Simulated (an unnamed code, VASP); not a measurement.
# Te2Mo (2H-MoTe2 bilayer, 2H (AA')) in two plane-wave programs, part 2 of 2

Wanted: the spread between two codes on one cell, functional and k mesh. Of the first pair: The structure shown is the start of the unnamed-code relaxation below; VASP solves that cell, so the two are compared at the walk's first step.

VASP 6.6.1 and the unnamed code.

So far: The structure; the unnamed code: relaxation, PBEsol with D3(BJ); VASP: single point, PBEsol with D3(BJ), start cell, pair 1.

**3. VASP: single point, PBEsol with D3(BJ), start cell, pair 1 (continued)**

Level of this step: PBEsol with D3(BJ), no spin polarisation; plane waves and PAW (Te, Mo_sv) (VASP).

Numbers of over 12 decimals in the logs are rounded to 6 here.

From OUTCAR (step 3):

```text
ion  position               nearest neighbor table
   1  0.333  0.667  0.198-   5 2.79   5 2.79   5 2.79
   2  0.333  0.667  0.281-   5 2.79   5 2.79   5 2.79
   3  0.000  0.000  0.353-   6 2.79   6 2.79   6 2.79
   4  0.000  0.000  0.436-   6 2.79   6 2.79   6 2.79
   5  0.000  0.000  0.239-   1 2.79   1 2.79   1 2.79   2 2.79   2 2.79   2 2.79
   6  0.333  0.667  0.395-   3 2.79   4 2.79   3 2.79   4 2.79   3 2.79   4 2.79

  LATTYP: Found a hexagonal cell.
 ALAT       =     3.5500000000
 C/A-ratio  =    12.8158904225

 Subroutine GETGRP returns: Found 12 space group operations
 (whereof  6 operations were pure point group operations)

The static configuration has the point symmetry C_3v.
 The point group associated with its full space group is D_3d.

 Found     19 irreducible k-points:

   k-points           NKPTS =     19   k-points in BZ     NKDIM =     19   number of bands    NBANDS=     32

   dimension x,y,z NGX =    24 NGY =   24 NGZ =  300
   dimension x,y,z NGXF=    48 NGYF=   48 NGZF=  600

   ENCUT  =  400.0 eV  29.40 Ry    5.42 a.u.   5.79  5.79 74.19*2*pi/ulx,y,z

   NELECT =      52.0000    total number of electrons

 k-points in reciprocal lattice and weights: Automatic mesh
   0.00000000  0.00000000  0.00000000       0.007
   0.08333333 -0.00000000  0.00000000       0.042
   0.16666667 -0.00000000  0.00000000       0.042
   0.25000000 -0.00000000  0.00000000       0.042
   0.33333333 -0.00000000  0.00000000       0.042
   0.41666667 -0.00000000  0.00000000       0.042
   0.50000000 -0.00000000  0.00000000       0.021
   0.08333333  0.08333333  0.00000000       0.042
   0.16666667  0.08333333  0.00000000       0.083
[...]
0.33333333  0.25000000  0.00000000       0.083
   0.33333333  0.33333333  0.00000000       0.014

 dipolmoment           0.000000      0.000000     -0.000008 electrons x Angstroem

 average (electrostatic) potential at core
       1 -94.8938       2 -94.9183       3 -94.9184       4 -94.8939       5 -82.2842
       6 -82.2843

 E-fermi :  -0.5367

 k-point     1 :       0.0000    0.0000    0.0000
  band No.  band energies     occupation
    ...
     22      -1.7103      2.00000
     23      -1.7103      2.00000
     24      -1.6892      2.00000
     25      -1.6892      2.00000
     26      -1.0331      1.99990
     27       1.8873      0.00000
     28       1.8873      0.00000
     29       1.9927      0.00000
     30       1.9927      0.00000
     31       2.1027      0.00000
    ...

 k-point     2 :       0.0833   -0.0000    0.0000
  band No.  band energies     occupation
    ...
     22      -1.8104      2.00000
     23      -1.7935      2.00000
     24      -1.6858      2.00000
     25      -1.6590      2.00000
     26      -1.0565      1.99994
     27       1.5095      0.00000
     28       1.5730      0.00000
     29       1.6119      0.00000
     30       1.6786      0.00000
     31       1.8142      0.00000
    ...

 k-point     3 :       0.1667   -0.0000    0.0000
  band No.  band energies     occupation
    ...
     22      -2.0834      2.00000
     23      -1.9992      2.00000
     24      -1.7861      2.00000
     25      -1.7035      2.00000
     26      -1.3312      2.00000
     27       0.7470      0.00000
     28       0.8715      0.00000
     29       1.0259      0.00000
     30       1.1837      0.00000
     31       1.3949      0.00000
    ...

 Edisp (eV)   -2.47883

  Total      -8.26649    -8.26649   -11.33031     0.00000     0.00000    -0.00000
  in kB     -26.67273   -26.67273   -36.55848     0.00000     0.00000    -0.00000
  external pressure =      -29.97 kB  Pullay stress =        0.00 kB

  energy-cutoff  :      400.00
  volume of cell :      496.55
      direct lattice vectors                 reciprocal lattice vectors
     3.550000000  0.000000000  0.000000000     0.281690141  0.162633888  0.000000000
    -1.775000000  3.074390000  0.000000000     0.000000000  0.325267777  0.000000000
     0.000000000  0.000000000 45.496411000     0.000000000  0.000000000  0.021979756

 POSITION                                       TOTAL-FORCE (eV/Angst)
 -----------------------------------------------------------------------------------
      0.00000      2.04959      9.00000        -0.000000      0.000000      1.381952
      0.00000      2.04959     12.77410         0.000000     -0.000000     -1.169324
      0.00000      0.00000     16.07410        -0.000000      0.000000      1.169324
      0.00000      0.00000     19.84820         0.000000      0.000000     -1.381952
      0.00000      0.00000     10.88705        -0.000000      0.000000     -0.000970
      0.00000      2.04959     17.96115         0.000000      0.000000      0.000970
 -----------------------------------------------------------------------------------
    total drift:                                0.000000      0.000840     -0.000619

  FREE ENERGIE OF THE ION-ELECTRON SYSTEM (eV)
  ---------------------------------------------------
  free  energy   TOTEN  =       -41.4866532381 eV

  energy  without entropy=      -41.4866256245  energy(sigma->0) =      -41.48663943

 vacuum level on the upper side and lower side of the slab         3.844         3.844

 total charge
# of ion       s       p       d       tot
------------------------------------------
    1        1.385   1.943   0.052   3.380
    2        1.388   1.934   0.056   3.377
    3        1.388   1.934   0.056   3.377
    4        1.385   1.943   0.052   3.380
    5        2.240   6.125   3.891  12.256
    6        2.240   6.125   3.891  12.256
--------------------------------------------------
tot         10.026  20.003   7.998  38.027

[... 3 further parts left out ...]
```

This run has no spin polarisation, so a moment on Mo, if there is one, isn't seen. The gap is read on the k-mesh alone, so it is an upper bound where the band edges lie off the mesh. The PAW data sets were made with PBE, which is usual practice but a small mismatch for other functionals.

**4. Differences**

Known differences besides the potentials themselves: the unnamed code cuts the interaction across the vacuum, VASP repeats the sheet with a dipole correction (LDIPOL); the data sets hold 92 valence electrons in the unnamed code (on its default PAW (the set named soft_2) files) and 52 in VASP; the cutoff is 420 eV in the unnamed code and 400 eV in VASP; the unnamed code makes its cores anew for this functional, VASP keeps those of its PBE data sets. Total energies have different zeros and are not compared.

Forces (eV/Å; atoms numbered as in POSCAR):

| atom | unnamed code x, y, z | VASP x, y, z |
| --- | --- | --- |
| Te1 | 0.000, 0.000, 1.404 | 0.000, 0.000, 1.382 |
| Te2 | 0.000, 0.000, -1.191 | 0.000, 0.000, -1.169 |
| Te3 | 0.000, 0.000, 1.191 | 0.000, 0.000, 1.169 |
| Te4 | 0.000, 0.000, -1.404 | 0.000, 0.000, -1.382 |
| Mo5 | 0.000, 0.000, 0.000 | 0.000, 0.000, -0.001 |
| Mo6 | 0.000, 0.000, 0.000 | 0.000, 0.000, 0.001 |

The forces differ by 10 meV/Å r.m.s., which is 1.7 % of the r.m.s. force of 0.603 eV/Å (both taken over all components). Where the cell holds vacuum, a pressure given here is an average over it and none of the material.

**5. The unnamed code: relaxation, PBEsol with D3(BJ)**

This run makes the geometry at which the two programs are then compared.

The structure compared here is the end of the unnamed-code relaxation.

This is the run of step 2 again, met here at its other cell.

**6. VASP: single point, PBEsol with D3(BJ), relaxed cell, pair 2**

The same cell, functional, mesh and smearing now go to VASP, with its own data sets.

Input file INCAR:

```
SYSTEM = Te2Mo
PREC = Accurate
ENCUT = 400
EDIFF = 1E-06
NELM = 120
ISMEAR = -1
SIGMA = 0.05
LREAL = .FALSE.
ALGO = Normal
GGA = PS
IVDW = 12
NBANDS = 32
LASPH = .TRUE.
LORBIT = 11
LWAVE = .FALSE.
LCHARG = .FALSE.
ISIF = 2
LDIPOL = .TRUE.
IDIPOL = 3
DIPOL = 0.5 0.5 0.317
LVHAR = .TRUE.
GGA_COMPAT = .FALSE.
EFERMI = MIDGAP
NELMDL = -8
KPAR = 2
```

Input file POSCAR:

```
Te2Mo
1.0
    3.4397706796      0.0000000000      0.0000000000
   -1.7198853398      2.9789287917      0.0000000000
    0.0000000000      0.0000000000     45.4964105193
Te Mo
4 2
Direct
    0.3333333333      0.6666666667      0.2038939707
    0.3333333333      0.6666666667      0.2837148892
    0.0000000000      0.0000000000      0.3503616221
    0.0000000000      0.0000000000      0.4301825407
    0.0000000000      0.0000000000      0.2437629300
    0.3333333333      0.6666666667      0.3903135813
```

Input file KPOINTS:

```
Automatic mesh
0
Gamma
12 12 1
0 0 0
```

The projector-augmented-wave data sets are Te and Mo_sv (PBE family, release 64).

Command:

```
$ mpirun -np 2 vasp_std
```

What it wrote:

```text
[banner, memory and clock lines left out]
running    2 mpi-ranks, on    1 nodes
[...]
[... a notice as in an earlier step ...]

 LDA part: xc-table for (Slater+PW92), standard interpolation
 POSCAR, INCAR and KPOINTS ok, starting setup
[...]
entering main loop
       N       E                     dE             d eps       ncg     rms          rms(c)
DAV:   1     0.363805300247E+03    0.36381E+03   -0.22101E+04  1584   0.101E+03
DAV:   2    -0.116627646117E+02   -0.37547E+03   -0.36945E+03  1648   0.254E+02
DAV:   3    -0.396991966756E+02   -0.28036E+02   -0.27717E+02  1544   0.645E+01
DAV:   4    -0.406728854703E+02   -0.97369E+00   -0.96686E+00  1752   0.118E+01
[...]
DAV:  28    -0.392340337115E+02   -0.16829E-05   -0.52084E-08   752   0.878E-04    0.259E-03
DAV:  29    -0.392340350043E+02   -0.12928E-05   -0.23465E-08   704   0.494E-04    0.149E-03
DAV:  30    -0.392340358049E+02   -0.80067E-06   -0.17765E-08   736   0.514E-04
   1 F= -.41989362E+02 E0= -.41989321E+02  d E =-.829969E-04
```

From OUTCAR (step 6):

```text
 Edisp (eV)   -2.75533

  Total      -0.09533    -0.09533     0.03105     0.00000     0.00000     0.00000
  in kB      -0.32761    -0.32761     0.10670     0.00000     0.00000     0.00000
  external pressure =       -0.18 kB  Pullay stress =        0.00 kB

 POSITION                                       TOTAL-FORCE (eV/Angst)
 -----------------------------------------------------------------------------------
     -0.00000      1.98595      9.27644         0.000000      0.000000     -0.031998
     -0.00000      1.98595     12.90801         0.000000     -0.000000      0.031611
      0.00000      0.00000     15.94020        -0.000000      0.000000     -0.031611
      0.00000      0.00000     19.57176        -0.000000      0.000000      0.031998
      0.00000      0.00000     11.09034         0.000000     -0.000000     -0.000700
     -0.00000      1.98595     17.75787        -0.000000      0.000000      0.000700
 -----------------------------------------------------------------------------------
    total drift:                                0.000000     -0.000000      0.000014

  FREE ENERGIE OF THE ION-ELECTRON SYSTEM (eV)
  ---------------------------------------------------
  free  energy   TOTEN  =       -41.9893621304 eV

  energy  without entropy=      -41.9892791336  energy(sigma->0) =      -41.98932063

[... 1 part as in an earlier step ...]

[... 2 further parts left out ...]
[key lines of the parts left out:]
E-fermi :  -0.1684
```

**7. Comparison**

What differs besides the data sets and the points named for the pairs above, as far as they apply: the data sets hold 92 valence electrons in the unnamed code (on its default PAW (the set named soft_2) files) and 52 in VASP. Total energies have different zeros and are not compared.

Compared:

| quantity | unnamed code | VASP | difference |
| --- | --- | --- | --- |
| gap on the k mesh (eV) | 0.701 | 0.692 | +0.009 |

The largest component of a force difference here is 32 meV/Å. A gap on the mesh is an upper bound, since the band edges may lie between its points. Where the cell holds vacuum, a pressure given here is an average over it and none of the material.

**8. Summary of results**

```yaml
r_m_s_force_difference_single_point_pbesol_with_d3_bj_start_cell_pair_1: 1.7 % of the r.m.s. force
r_m_s_force_difference_single_point_pbesol_with_d3_bj_relaxed_cell_pair_2: 15 meV/Å
```

In words: The r.m.s. force difference is 15 meV/Å (single point, PBEsol with D3(BJ), relaxed cell, pair 2), beyond the 12 meV/Å picked in this series as the mark of a large difference. The data sets hold unlike numbers of valence electrons (92 in the unnamed code and 52 in VASP), so part of the differences may come from the potentials. What causes the difference of the single point, PBEsol with D3(BJ), relaxed cell, pair 2 pair stays open here. How closely two codes agree says nothing of how well the functional describes the real material.

[Lines on the potential files, build, host, timing and source positions are cut from VASP's logs without a mark.]

[Logs are printed without paths, hosts, clocks, repeated set-up lines and the standing remarks that a program may print on its own settings, such as how far it seeks lower states.]

[Hosts, paths, dates, database ids (printed as entryN), source tags and the programs' standing remarks are cut or masked in the printed files.]

[VASP runs that did not converge can be left out without a line of their own.]
